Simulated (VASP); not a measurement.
Here is the system:

```yaml
crystal:
  lattice:
    - [0.00000, 3.36179, 3.36179]
    - [3.36179, 0.00000, 3.36179]
    - [3.36179, 3.36179, 0.00000]
  atoms:
    - { symbol: Sr, position: [0.00000, 0.00000, 0.00000] }
    - { symbol: Te, position: [0.52975, 0.47025, 0.47025] }
```

Method: PBE GGA, VASP's PBE PAW potentials (set 64) (plane waves; VASP). Settings: 480 eV cut-off, 6×6×6 Γ-centred mesh, Gaussian smearing of 0.050 eV, potentials Sr_sv Te.

Which forces act on the atoms, in eV/Å?

```tsv
atom	Fx	Fy	Fz
Sr1	-0.522	0.000	0.000
Te2	0.522	0.000	0.000
```

Give the stress tensor in GPa (positive for a compressed cell).

```
 1.39   0.00   0.00
 0.00  -0.09   0.00
 0.00   0.00  -0.09
```
The pressure is its mean diagonal, 0.40 GPa.

The compound is SrTe in the rock salt structure. This cell was strained or had an atom moved on purpose.
